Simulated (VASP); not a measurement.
# AlIr (Pm-3m) in VASP: single point with PBEsol

Aim: the single point of AlIr with PBEsol.

Program: VASP 6.6.1. These are calculated values, not measurements. Logs are shortened: lines on timing, memory, paths and dates and some standing lists are left out, and cuts for length are marked.

## Step 1: The cell of the first run

Symmetry: Pm-3m, No. 221, cubic system. The conventional cell has a = 2.989 Å, b = 2.989 Å, c = 2.989 Å, α = 90.00°, β = 90.00°, γ = 90.00°. Ir (site symmetry m-3m) has 8 Al at 2.59 Å and 6 Ir at 2.99 Å within 3.4 Å. Al (site symmetry m-3m) has 8 Ir at 2.59 Å and 6 Al at 2.99 Å within 3.4 Å.

## Step 2: Single point, PBEsol

Input file POSCAR:

```
AlIr
1.0
    2.9889060857      0.0000000000      0.0000000000
    0.0000000000      2.9889060857      0.0000000000
    0.0000000000      0.0000000000      2.9889060857
Ir Al
1 1
Direct
    0.0000000000      0.0000000000      0.0000000000
    0.5000000000      0.5000000000      0.5000000000
```

Input file INCAR.step1:

```
PREC     = Accurate       # precision mode
ENCUT    = 400            # plane-wave cutoff, eV
EDIFF    = 1E-6           # SCF threshold, eV
ISMEAR   = 0              # smearing method
SIGMA    = 0.1            # smearing width, eV
LREAL    = F              # projectors in reciprocal space
LASPH    = T              # aspherical terms in the spheres
NELM     = 120            # most SCF steps
ALGO     = Normal         # electronic algorithm
ISIF     = 2              # what is computed and relaxed
LWAVE    = F              # write WAVECAR
LCHARG   = T              # write CHGCAR
LMAXMIX  = 4              # l up to which the mixer works
GGA      = PS             # functional
NBANDS   = 13             # bands
GGA_COMPAT= F            
NEDOS    = 2001           # points of the DOS
LORBIT   = 11             # projections on sites
```

Input file KPOINTS.step1:

```
regular mesh
0
Gamma
  14 14 14
```

Input file INCAR.step2:

```
PREC     = Accurate       # precision mode
ENCUT    = 400            # plane-wave cutoff, eV
EDIFF    = 1E-6           # SCF threshold, eV
ISMEAR   = -5             # smearing method
SIGMA    = 0.1            # smearing width, eV
LREAL    = F              # projectors in reciprocal space
LASPH    = T              # aspherical terms in the spheres
NELM     = 120            # most SCF steps
ALGO     = Normal         # electronic algorithm
ISIF     = 2              # what is computed and relaxed
LWAVE    = F              # write WAVECAR
LCHARG   = F              # write CHGCAR
LMAXMIX  = 4              # l up to which the mixer works
GGA      = PS             # functional
LORBIT   = 11             # projections on sites
NBANDS   = 13             # bands
NEDOS    = 1001           # points of the DOS
ICHARG   = 11             # starting density
GGA_COMPAT= F
```

Input file KPOINTS.step2:

```
regular mesh
0
Gamma
  21 21 21
```

Potentials or basis: VASP PAW PBE potentials, release 64 (Ir, Al).

The run is started by

```bash
> cat potpaw_PBE.64/Ir/POTCAR potpaw_PBE.64/Al/POTCAR > POTCAR
> cp INCAR.step1 INCAR
> cp KPOINTS.step1 KPOINTS
> mpirun -np 1 vasp_std > vasp.out
> cp INCAR.step2 INCAR
> cp KPOINTS.step2 KPOINTS
> mpirun -np 1 vasp_std > vasp.out
```

OUTCAR:

```text
PREC = Accurate
   ENCUT = 400
   EDIFF = 1E-6
   ISMEAR = -5
   LREAL = F
   LASPH = T
   NELM = 120
   ISIF = 2
   GGA = PS
   LORBIT = 11
   ICHARG = 11

 ion  position               nearest neighbor table
   1  0.000  0.000  0.000-   2 2.59   2 2.59   2 2.59   2 2.59   2 2.59   2 2.59   2 2.59   2 2.59

   2  0.500  0.500  0.500-   1 2.59   1 2.59   1 2.59   1 2.59   1 2.59   1 2.59   1 2.59   1 2.59

  LATTYP: Found a simple cubic cell.
 ALAT       =     2.9889060857

  Lattice vectors:

 A1 = (   2.9889060857,   0.0000000000,   0.0000000000)
 A2 = (   0.0000000000,   2.9889060857,   0.0000000000)
 A3 = (   0.0000000000,   0.0000000000,   2.9889060857)

Analysis of symmetry for initial positions (statically):
=====================================================================
 Subroutine PRICEL returns:
 Original cell was already a primitive cell.

 Routine SETGRP: Setting up the symmetry group for a
 simple cubic supercell.

 Subroutine GETGRP returns: Found 48 space group operations
 (whereof 48 operations were pure point group operations)
 out of a pool of 48 trial point group operations.

The static configuration has the point symmetry O_h .

Analysis of symmetry for dynamics (positions and initial velocities):
=====================================================================
 Subroutine PRICEL returns:
 Original cell was already a primitive cell.

 Routine SETGRP: Setting up the symmetry group for a
 simple cubic supercell.

 Subroutine GETGRP returns: Found 48 space group operations
 (whereof 48 operations were pure point group operations)
 out of a pool of 48 trial point group operations.

The dynamic configuration has the point symmetry O_h .

 Subroutine INISYM returns: Found 48 space group operations
 (whereof 48 operations are pure point group operations),
 and found     1 'primitive' translations

----------------------------------------------------------------------------------------

                                     Primitive cell

  volume of cell :      26.7016

  direct lattice vectors                    reciprocal lattice vectors
     2.988906086  0.000000000  0.000000000     0.334570566  0.000000000  0.000000000
     0.000000000  2.988906086  0.000000000     0.000000000  0.334570566  0.000000000
     0.000000000  0.000000000  2.988906086     0.000000000  0.000000000  0.334570566
[... 101 lines left out ...]
   ISMEAR =    -5;   SIGMA  =   0.10  broadening in eV -4-tet -1-fermi 0-gaus
   EFERMI_NEDOS =   21; number of points for ismear=-14 and -15
   IALGO  =     38    algorithm
   IMIX   =      4    mixing-type and parameters
     AMIX     =   0.40;   BMIX     =  1.00
     AMIX_MAG =   1.60;   BMIX_MAG =  1.00
  volume/ion in A,a.u.               =      13.35        90.10
  Fermi-wavevector in a.u.,A,eV,Ry     =   1.253977  2.369673 21.394601  1.572459
  Thomas-Fermi vector in A             =   2.387804
   LORBIT       =     11    0 simple, 1 ext, 2 COOP (PROOUT), +10 PAW based schemes
   GGA     = PS    functional components
   LHFCALC =     F    Hartree Fock is set to
   AEXX    =    0.0000 exact exchange contribution
   IVDW    =     0    specifies the selected vdW correction
   LEPSILON=     F    determine dielectric tensor
   LRPA    =     F    only Hartree local field effects (RPA)
 non-spin polarized calculation
 Fermi weights with tetrahedron method with Bloechl corrections
  energy-cutoff  :      400.00
  volume of cell :       26.70
 maximum number of plane-waves:       497
 NGX is ok and might be reduce to    20

 number of electron      12.0000004 magnetization

 Free energy of the ion-electron system (eV)
  ---------------------------------------------------
  ext. energy  EPLUGINS =         0.00000000
  ---------------------------------------------------
  free energy    TOTEN  =       -15.79685942 eV

  energy without entropy =      -15.79685942  energy(sigma->0) =      -15.79685942

 E-fermi :  10.8726     XC(G=0): -12.7579

 val. band max:       10.9006821173   @ k =   0.4762   0.3810   0.3333
 cond. band min:      10.8585733107   @ k =   0.4762   0.3810   0.0000
 fundamental gap:     -0.0421088065
 Fermi energy:        10.8725996138

 k-point     1 :       0.0000    0.0000    0.0000
  band No.  band energies     occupation
      1      -1.5181      2.00000
      2       4.9293      2.00000
      3       4.9293      2.00000
      4       9.0359      2.00000
      5       9.0359      2.00000
      6       9.0359      2.00000
      7      15.1112      0.00000
      8      15.1112      0.00000
      9      15.1112      0.00000
     10      20.7374      0.00000
     11      20.7374      0.00000
     12      22.4433      0.00000
     13      29.2586      0.00000
[... 354 lines left out ...]
  band No.  band energies     occupation
      1      -0.6219      2.00000
      2       5.1808      2.00000
      3       5.2539      2.00000
      4       7.9785      2.00000
      5       8.2851      2.00000
      6       8.9157      2.00000
      7      13.0407      0.00000
      8      15.4412      0.00000
      9      16.7737      0.00000
     10      19.5057      0.00000
     11      22.2153      0.00000
     12      25.6002      0.00000
     13      26.5020      0.00000

 [... further k-points ...]

------------------------ aborting loop because EDIFF is reached ----------------------------------------

  FORCE on cell =-STRESS in cart. coord.  units (eV):
  Direction    XX          YY          ZZ          XY          YZ          ZX
  --------------------------------------------------------------------------------------
  -------------------------------------------------------------------------------------
  Total        0.0039511      0.0039511      0.0039511     -0.0000000      0.0000000     -0.0000000
  in kB        0.2370811      0.2370811      0.2370811     -0.0000000      0.0000000     -0.0000000
  external PRESSURE =       0.2370811 kB  Pullay stress =       0.0000000 kB

 VOLUME and BASIS-vectors are now :
 -----------------------------------------------------------------------------
  energy-cutoff  :      400.00
  volume of cell :       26.70
      direct lattice vectors                 reciprocal lattice vectors
     2.988906086  0.000000000  0.000000000     0.334570566  0.000000000  0.000000000
     0.000000000  2.988906086  0.000000000     0.000000000  0.334570566  0.000000000
     0.000000000  0.000000000  2.988906086     0.000000000  0.000000000  0.334570566

 POSITION                                       TOTAL-FORCE (eV/Angst)
 -----------------------------------------------------------------------------------
      0.00000      0.00000      0.00000         0.000000      0.000000      0.000000
      1.49445      1.49445      1.49445         0.000000      0.000000      0.000000
 -----------------------------------------------------------------------------------
    total drift:                                0.000000      0.000000      0.000000

  FREE ENERGIE OF THE ION-ELECTRON SYSTEM (eV)
  ---------------------------------------------------
  free  energy   TOTEN  =       -15.7968594242 eV

  energy  without entropy=      -15.7968594242  energy(sigma->0) =      -15.79685942

 total charge

# of ion       s       p       d       tot
------------------------------------------
    1        0.641   0.675   7.256   8.572
    2        0.364   0.415   0.000   0.780
--------------------------------------------------
tot          1.006   1.091   7.256   9.352
```

Wall time 27 s (1 thread of Intel Xeon 8481C, shared host); peak memory 0.19 GiB.

What came out:

```yaml
Valence_electrons_inside_the_program's_atomic_spheres: Ir 8.57; Al 0.78
```

Caveat: the PAW data sets were made with another functional, which shifts forces and pressure a little; spin-orbit coupling is left out, which moves the levels of the heavy elements.
